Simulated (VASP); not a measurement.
These are PBE GGA, VASP's PBE PAW potentials (set 64) (plane waves; VASP) values and carry that method's errors.

Input for VASP

**KPOINTS**
```
Automatic mesh
0
Gamma
4 5 1
0 0 0
```

**INCAR**
```
LWAVE = T
ENCUT = 400   # plane-wave cut-off (eV)
IDIPOL = 3
ALGO = Normal
PREC = Normal
EDIFFG = -0.03   # ionic stop
LREAL = F
EDIFF = 1E-5
ISIF = 2   # forces and stress, cell fixed
LMAXMIX = 6
SIGMA = 0.05   # width (eV)
NELM = 100
LDIPOL = T
DIPOL = 0.5 0.5 0.5
NSW = 120   # most ionic steps
LCHARG = F
GGA = PE
NELMIN = 4
ISMEAR = 0   # Gaussian
SYSTEM = HgS(110) slab
IBRION = 2
LASPH = T
```

File POSCAR:
```
HgS(110) slab
1
    6.0015189698    -0.0000000000    -0.0000000000
   -0.0000000000     4.2437150996     0.0000000000
    0.0000000000     0.0000000000    32.3633695514
Hg S
8 8
Direct
  0.9472073651   0.0000000000   0.7161029326
  0.5202540203   0.5000000000   0.6690675945
  0.0063240413   0.0000000000   0.5992555950
  0.4999731280   0.5000000000   0.5326166032
  0.9999731280   0.0000000000   0.4673833968
  0.5063240413   0.5000000000   0.4007444050
  0.0202540203   0.0000000000   0.3309324055
  0.4472073651   0.5000000000   0.2838970674
  0.2662825420   0.0000000000   0.6641447962
  0.7505588974   0.5000000000   0.7357422930
  0.2538545183   0.0000000000   0.5328459097
  0.7555454875   0.5000000000   0.5993685536
  0.2555454875   0.0000000000   0.4006314464
  0.7538545183   0.5000000000   0.4671540903
  0.2505588974   0.0000000000   0.2642577070
  0.7662825420   0.5000000000   0.3358552038
```

POTCAR, in this order: Hg S (PBE.64 set). Program: vasp_std.

Output

File OUTCAR:
```
 ion  position               nearest neighbor table
   1  0.947  0.000  0.716-  10 2.51  10 2.51   9 2.55   2 3.66   2 3.66   3 3.80
   2  0.520  0.500  0.669-  10 2.56   9 2.62   9 2.62  12 2.66   1 3.66   1 3.66
   3  0.006  0.000  0.599-  12 2.60  12 2.60  11 2.61   9 2.62   1 3.80
   4  0.500  0.500  0.533-  11 2.59  11 2.59  14 2.61  12 2.65
   5  1.000  0.000  0.467-  14 2.59  14 2.59  11 2.61  13 2.65
   6  0.506  0.500  0.401-  13 2.60  13 2.60  14 2.61  16 2.62   8 3.80
   7  0.020  0.000  0.331-  15 2.56  16 2.62  16 2.62  13 2.66   8 3.66   8 3.66
   8  0.447  0.500  0.284-  15 2.51  15 2.51  16 2.55   7 3.66   7 3.66   6 3.80
   9  0.266  0.000  0.664-   1 2.55   3 2.62   2 2.62   2 2.62
  10  0.751  0.500  0.736-   1 2.51   1 2.51   2 2.56
  11  0.254  0.000  0.533-   4 2.59   4 2.59   5 2.61   3 2.61
  12  0.756  0.500  0.599-   3 2.60   3 2.60   4 2.65   2 2.66
  13  0.256  0.000  0.401-   6 2.60   6 2.60   5 2.65   7 2.66
  14  0.754  0.500  0.467-   5 2.59   5 2.59   4 2.61   6 2.61
  15  0.251  0.000  0.264-   8 2.51   8 2.51   7 2.56
  16  0.766  0.500  0.336-   8 2.55   6 2.62   7 2.62   7 2.62
  LATTYP: Found a simple orthorhombic cell.
 ALAT       =     4.2437150996
 B/A-ratio  =     1.4142134495
 C/A-ratio  =     7.6261880903
 Subroutine PRICEL returns:
 Original cell was already a primitive cell.
 Subroutine GETGRP returns: Found  4 space group operations
The static configuration has the point symmetry C_1h.
...
```

**OSZICAR**
```
...
DAV:   1    -0.358581634152E+02    0.80585E-03   -0.12213E+01  1548   0.106E+01    0.760E-01
DAV:   2    -0.358647579495E+02   -0.65945E-02   -0.82493E-02  1800   0.991E-01    0.294E-01
DAV:   3    -0.358647059251E+02    0.52024E-04   -0.29181E-03  1728   0.195E-01    0.184E-01
DAV:   4    -0.358646146865E+02    0.91239E-04   -0.30957E-04  1776   0.601E-02    0.104E-01
DAV:   5    -0.358645949160E+02    0.19771E-04   -0.13567E-04  1736   0.556E-02    0.357E-02
DAV:   6    -0.358646010835E+02   -0.61675E-05   -0.37853E-05  1304   0.229E-02
   3 F= -.35864601E+02 E0= -.35864598E+02  d E =-.929371E-02
       N       E                     dE             d eps       ncg     rms          rms(c)
DAV:   1    -0.358645040502E+02    0.90866E-04   -0.44055E-01  1548   0.202E+00    0.157E-01
DAV:   2    -0.358647418149E+02   -0.23776E-03   -0.30818E-03  1816   0.188E-01    0.549E-02
DAV:   3    -0.358647421193E+02   -0.30442E-06   -0.10328E-04  1720   0.370E-02    0.318E-02
DAV:   4    -0.358647402998E+02    0.18196E-05   -0.10304E-05   936   0.120E-02
   4 F= -.35864740E+02 E0= -.35864738E+02  d E =-.943293E-02
       N       E                     dE             d eps       ncg     rms          rms(c)
DAV:   1    -0.358662057521E+02   -0.14636E-02   -0.28354E+00  1548   0.510E+00    0.322E-01
DAV:   2    -0.358681567077E+02   -0.19510E-02   -0.22444E-02  1770   0.495E-01    0.138E-01
DAV:   3    -0.358680970439E+02    0.59664E-04   -0.52828E-04  1736   0.874E-02    0.101E-01
DAV:   4    -0.358680720224E+02    0.25022E-04   -0.11539E-04  1602   0.338E-02    0.481E-02
DAV:   5    -0.358680747407E+02   -0.27183E-05   -0.35448E-05  1328   0.205E-02
   5 F= -.35868075E+02 E0= -.35868072E+02  d E =-.333444E-02
       N       E                     dE             d eps       ncg     rms          rms(c)
DAV:   1    -0.358593541567E+02    0.87179E-02   -0.17778E+01  1548   0.128E+01    0.831E-01
DAV:   2    -0.358716922085E+02   -0.12338E-01   -0.14207E-01  1770   0.125E+00    0.340E-01
DAV:   3    -0.358713028464E+02    0.38936E-03   -0.33774E-03  1736   0.218E-01    0.249E-01
DAV:   4    -0.358711347099E+02    0.16814E-03   -0.66492E-04  1744   0.795E-02    0.123E-01
DAV:   5    -0.358711344403E+02    0.26965E-06   -0.19485E-04  1744   0.479E-02    0.434E-02
DAV:   6    -0.358711404168E+02   -0.59765E-05   -0.42984E-05  1304   0.192E-02
   6 F= -.35871140E+02 E0= -.35871137E+02  d E =-.640012E-02
       N       E                     dE             d eps       ncg     rms          rms(c)
DAV:   1    -0.358722893293E+02   -0.11549E-02   -0.23310E+00  1548   0.470E+00    0.201E-01
DAV:   2    -0.358737415024E+02   -0.14522E-02   -0.16041E-02  1770   0.420E-01    0.112E-01
DAV:   3    -0.358736849106E+02    0.56592E-04   -0.26214E-04  1736   0.615E-02    0.869E-02
DAV:   4    -0.358736580276E+02    0.26883E-04   -0.10026E-04  1616   0.273E-02    0.486E-02
DAV:   5    -0.358736604616E+02   -0.24340E-05   -0.35991E-05  1276   0.170E-02
   7 F= -.35873660E+02 E0= -.35873657E+02  d E =-.252004E-02
       N       E                     dE             d eps       ncg     rms          rms(c)
DAV:   1    -0.358673374617E+02    0.63206E-02   -0.20991E+01  1548   0.141E+01    0.583E-01
DAV:   2    -0.358803933900E+02   -0.13056E-01   -0.14303E-01  1764   0.127E+00    0.352E-01
DAV:   3    -0.358798790984E+02    0.51429E-03   -0.23101E-03  1744   0.184E-01    0.273E-01
DAV:   4    -0.358796055369E+02    0.27356E-03   -0.90810E-04  1736   0.820E-02    0.156E-01
DAV:   5    -0.358796142366E+02   -0.86996E-05   -0.35847E-04  1760   0.521E-02    0.423E-02
DAV:   6    -0.358796195915E+02   -0.53549E-05   -0.36504E-05  1296   0.204E-02
   8 F= -.35879620E+02 E0= -.35879617E+02  d E =-.847917E-02
       N       E                     dE             d eps       ncg     rms          rms(c)
DAV:   1    -0.358333447761E+02    0.46269E-01   -0.84182E+01  1548   0.283E+01    0.122E+00
DAV:   2    -0.358874933441E+02   -0.54149E-01   -0.59171E-01  1772   0.268E+00    0.722E-01
DAV:   3    -0.358854265512E+02    0.20668E-02   -0.94178E-03  1736   0.382E-01    0.557E-01
DAV:   4    -0.358843173205E+02    0.11092E-02   -0.35111E-03  1736   0.161E-01    0.329E-01
DAV:   5    -0.358843157420E+02    0.15785E-05   -0.14649E-03  1760   0.105E-01    0.833E-02
DAV:   6    -0.358843401957E+02   -0.24454E-04   -0.15178E-04  1664   0.412E-02    0.548E-02
DAV:   7    -0.358843237569E+02    0.16439E-04   -0.16688E-05  1098   0.142E-02    0.353E-02
DAV:   8    -0.358843193216E+02    0.44353E-05   -0.33997E-05  1218   0.145E-02
   9 F= -.35884319E+02 E0= -.35884317E+02  d E =-.131789E-01
       N       E                     dE             d eps       ncg     rms          rms(c)
DAV:   1    -0.358828552889E+02    0.14685E-02   -0.14665E+01  1548   0.117E+01    0.627E-01
DAV:   2    -0.358905545066E+02   -0.76992E-02   -0.84583E-02  1758   0.997E-01    0.248E-01
DAV:   3    -0.358903023565E+02    0.25215E-03   -0.14242E-03  1744   0.145E-01    0.177E-01
DAV:   4    -0.358902197190E+02    0.82637E-04   -0.55184E-04  1736   0.666E-02    0.631E-02
DAV:   5    -0.358902326374E+02   -0.12918E-04   -0.89197E-05  1440   0.300E-02    0.270E-02
DAV:   6    -0.358902336096E+02   -0.97216E-06   -0.57596E-06   930   0.956E-03
  10 F= -.35890234E+02 E0= -.35890232E+02  d E =-.591429E-02
       N       E                     dE             d eps       ncg     rms          rms(c)
DAV:   1    -0.358797330267E+02    0.10500E-01   -0.26693E+01  1548   0.158E+01    0.848E-01
DAV:   2    -0.358938448733E+02   -0.14112E-01   -0.15492E-01  1772   0.136E+00    0.333E-01
DAV:   3    -0.358933871869E+02    0.45769E-03   -0.25696E-03  1744   0.196E-01    0.237E-01
DAV:   4    -0.358932322365E+02    0.15495E-03   -0.98741E-04  1744   0.893E-02    0.866E-02
DAV:   5    -0.358932570649E+02   -0.24828E-04   -0.16031E-04  1616   0.402E-02    0.366E-02
DAV:   6    -0.358932590504E+02   -0.19855E-05   -0.98200E-06   938   0.121E-02
  11 F= -.35893259E+02 E0= -.35893258E+02  d E =-.893973E-02
       N       E                     dE             d eps       ncg     rms          rms(c)
DAV:   1    -0.358893691950E+02    0.38879E-02   -0.11364E+01  1548   0.103E+01    0.704E-01
DAV:   2    -0.358958585723E+02   -0.64894E-02   -0.76617E-02  1786   0.958E-01    0.256E-01
DAV:   3    -0.358956888600E+02    0.16971E-03   -0.21764E-03  1728   0.170E-01    0.184E-01
DAV:   4    -0.358956015018E+02    0.87358E-04   -0.31158E-04  1762   0.559E-02    0.901E-02
DAV:   5    -0.358955942757E+02    0.72262E-05   -0.11509E-04  1776   0.436E-02    0.348E-02
DAV:   6    -0.358956009571E+02   -0.66814E-05   -0.32229E-05  1296   0.182E-02
  12 F= -.35895601E+02 E0= -.35895600E+02  d E =-.234191E-02
       N       E                     dE             d eps       ncg     rms          rms(c)
DAV:   1    -0.358955968799E+02   -0.26043E-05   -0.26623E-02  1596   0.497E-01    0.216E-02
DAV:   2    -0.358956112257E+02   -0.14346E-04   -0.15201E-04  1768   0.449E-02    0.184E-02
DAV:   3    -0.358956108996E+02    0.32609E-06   -0.43161E-06   924   0.830E-03    0.149E-02
DAV:   4    -0.358956106718E+02    0.22776E-06   -0.11762E-06   900   0.461E-03
  13 F= -.35895611E+02 E0= -.35895610E+02  d E =-.235162E-02
       N       E                     dE             d eps       ncg     rms          rms(c)
DAV:   1    -0.358953179758E+02    0.29292E-03   -0.14048E+00  1548   0.360E+00    0.195E-01
DAV:   2    -0.358962230426E+02   -0.90507E-03   -0.99463E-03  1746   0.331E-01    0.909E-02
DAV:   3    -0.358961937080E+02    0.29335E-04   -0.18019E-04  1736   0.494E-02    0.662E-02
DAV:   4    -0.358961794017E+02    0.14306E-04   -0.75823E-05  1456   0.246E-02    0.280E-02
DAV:   5    -0.358961816519E+02   -0.22502E-05   -0.16361E-05  1018   0.124E-02
  14 F= -.35896182E+02 E0= -.35896181E+02  d E =-.570980E-03
```

### OUTCAR
```
------------------------ aborting loop because EDIFF is reached ----------------------------------------
  FORCE on cell =-STRESS in cart. coord.  units (eV):
  Direction    XX          YY          ZZ          XY          YZ          ZX
  --------------------------------------------------------------------------------------
  Total       -0.2092558     -1.1076904     -0.2493692      0.0000000      0.0000000      0.0000000
  in kB       -0.4067495     -2.1531181     -0.4847216      0.0000000      0.0000000      0.0000000
  external PRESSURE =      -1.0148631 kB  Pullay stress =       0.0000000 kB
  volume of cell :      824.25
      direct lattice vectors                 reciprocal lattice vectors
     6.001518970  0.000000000  0.000000000     0.166624484  0.000000000  0.000000000
     0.000000000  4.243715100  0.000000000     0.000000000  0.235642586  0.000000000
     0.000000000  0.000000000 32.363369551     0.000000000  0.000000000  0.030899131
 POSITION                                       TOTAL-FORCE (eV/Angst)
 -----------------------------------------------------------------------------------
      5.68340      0.00000     23.08410         0.011391      0.000000     -0.013009
      3.02678      2.12186     21.71536        -0.004840      0.000000      0.001228
      0.00662      0.00000     19.21267         0.002995      0.000000     -0.004202
      3.07047      2.12186     17.33889         0.006172      0.000000      0.016010
      0.06971      0.00000     15.02448         0.006172      0.000000     -0.016010
      3.00737      2.12186     13.15070         0.002995      0.000000      0.004202
      0.02602      0.00000     10.64801        -0.004840      0.000000     -0.001228
      2.68264      2.12186      9.27927         0.011391      0.000000      0.013009
      1.57209      0.00000     21.40349         0.004561      0.000000     -0.010193
      4.53167      2.12186     23.77244         0.003428      0.000000      0.012500
      1.57292      0.00000     17.18748        -0.010102      0.000000     -0.000954
      4.54212      2.12186     19.44739        -0.013604      0.000000      0.003922
      1.54136      0.00000     12.91598        -0.013604      0.000000     -0.003922
      4.57368      2.12186     15.17589        -0.010102      0.000000      0.000954
      1.53092      0.00000      8.59093         0.003428      0.000000     -0.012500
      4.57285      2.12186     10.95988         0.004561      0.000000      0.010193
 -----------------------------------------------------------------------------------
    total drift:                                0.001543      0.000000     -0.000001
  FREE ENERGIE OF THE ION-ELECTRON SYSTEM (eV)
  ---------------------------------------------------
  free  energy   TOTEN  =       -35.8961816519 eV

  energy  without entropy=      -35.8961794439  energy(sigma->0) =      -35.89618055

 reached required accuracy - stopping structural energy minimisation
```
(Selected blocks of OUTCAR.)

### CONTCAR
```
HgS(110) slab
   1.00000000000000
     6.0015189698000002    0.0000000000000000    0.0000000000000000
     0.0000000000000000    4.2437150996000002    0.0000000000000000
     0.0000000000000000    0.0000000000000000   32.3633695513999982
  Hg              S
     8     8
Direct
     0.9469935314723734    0.0000000000000000    0.7132784806157981
     0.5043349693064052    0.5000000000000000    0.6709858283104891
     0.0011022898172545    0.0000000000000000    0.5936547210209872
     0.5116153692385116    0.5000000000000000    0.5357565634497743
     0.0116153692385115    0.0000000000000000    0.4642434365502256
     0.5011022898172542    0.5000000000000000    0.4063452789790127
     0.0043349693064053    0.0000000000000000    0.3290141716895108
     0.4469935314723734    0.5000000000000000    0.2867215193842019
     0.2619492529479374    0.0000000000000000    0.6613492462122457
     0.7550879522795104    0.5000000000000000    0.7345478430247935
     0.2620875709635807    0.0000000000000000    0.5310782154924034
     0.7568290638744253    0.5000000000000000    0.6009075190877026
     0.2568290638744251    0.0000000000000000    0.3990924809122976
     0.7620875709635805    0.5000000000000000    0.4689217845075963
     0.2550879522795105    0.0000000000000000    0.2654521569752065
     0.7619492529479374    0.5000000000000000    0.3386507537877541
```

File OUTCAR:
```
 val. band max:       -1.9104449470   @ k =   0.0000   0.0000   0.0000

 cond. band min:      -1.6429991074   @ k =   0.0000   0.0000   0.0000


 Fermi energy:        -1.7767220093

 k-point     1 :       0.0000    0.0000    0.0000
  band No.  band energies     occupation
      1     -14.6013      2.00000
      2     -14.5346      2.00000
      3     -14.4124      2.00000
      4     -14.2240      2.00000
      5     -14.0776      2.00000
      6     -14.0389      2.00000
      7     -13.9984      2.00000
      8     -13.9919      2.00000
      9      -8.8197      2.00000
     10      -8.8196      2.00000
     11      -8.6295      2.00000
     12      -8.6265      2.00000
     13      -8.5316      2.00000
     14      -8.5077      2.00000
     15      -8.4783      2.00000
     16      -8.4638      2.00000
     17      -8.4220      2.00000
     18      -8.4044      2.00000
     19      -8.3807      2.00000
     20      -8.3642      2.00000
     21      -8.3253      2.00000
     22      -8.2894      2.00000
     23      -8.2799      2.00000
     24      -8.2490      2.00000
     25      -8.2272      2.00000
     26      -8.1548      2.00000
     27      -8.1481      2.00000
     28      -8.0483      2.00000
     29      -7.9951      2.00000
     30      -7.9915      2.00000
     31      -7.9722      2.00000
     32      -7.9258      2.00000
     33      -7.9244      2.00000
     34      -7.9177      2.00000
     35      -7.8753      2.00000
     36      -7.8333      2.00000
     37      -7.8068      2.00000
     38      -7.7987      2.00000
     39      -7.7825      2.00000
     40      -7.7810      2.00000
     41      -7.7661      2.00000
     42      -7.7383      2.00000
     43      -7.7233      2.00000
     44      -7.6983      2.00000
     45      -7.6760      2.00000
     46      -7.5025      2.00000
     47      -7.3525      2.00000
     48      -7.3107      2.00000
     49      -6.4262      2.00000
     50      -6.4205      2.00000
     51      -6.1569      2.00000
...
```

Unless said otherwise, spin-orbit coupling is left out, though it shifts the bands of the heavy elements here.

The cell is a thin slab with vacuum, built from HgS (zinc blende, metacinnabar; cinnabar is the stable form): (110) face.
